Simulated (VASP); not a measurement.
Level: PBE GGA, VASP's PBE PAW potentials (set 64) (plane waves; VASP).

A VASP calculation is set up with these files.

INCAR:
```
LASPH  =  T   # aspherical one-centre terms
ISMEAR  =  0
SYSTEM  =  ZnO
EDIFF  =  1E-6
PREC  =  Accurate
NELM  =  100   # most electronic steps
LREAL  =  F
GGA  =  PE
LWAVE  =  F
ISIF  =  3   # ions, shape and volume
SIGMA  =  0.05   # width (eV)
IBRION  =  2
LCHARG  =  F
NSW  =  60
EDIFFG  =  -0.02
ENCUT  =  480   # plane-wave cut-off (eV)
ALGO  =  Normal
LMAXMIX  =  4
```

**POSCAR**
```
ZnO
1
    3.2839258895     0.0000000000     0.0000000000
   -1.6419629447     2.8439628888     0.0000000000
    0.0000000000    -0.0000000000     5.2974569629
Zn O
2 2
Direct
  0.6666670000   0.3333330000   0.5005659197
  0.3333330000   0.6666670000   0.0005659197
  0.6666670000   0.3333330000   0.8797440803
  0.3333330000   0.6666670000   0.3797440803
```

KPOINTS:
```
Automatic mesh
0
Gamma
7 7 4
0 0 0
```

POTCAR, in this order: Zn O (PBE.64 set). Program: vasp_std.

Problem. What will the output report for the number of irreducible k-points (NKPTS), largest plane-wave count, number of space-group operations, FFT grid (NGX, NGY, NGZ)?

Solution. 
```
Quantity                                       Value
--------------------------------------  ------------
number of irreducible k-points (NKPTS)            24
largest plane-wave count                        1194
number of space-group operations                  12
FFT grid (NGX, NGY, NGZ)                24 × 24 × 40
```

The structure comes from a computed database's ZnO entry (P6_3mc); how it stands against other phases isn't given here. It was relaxed first. The start is the result of an earlier pass.
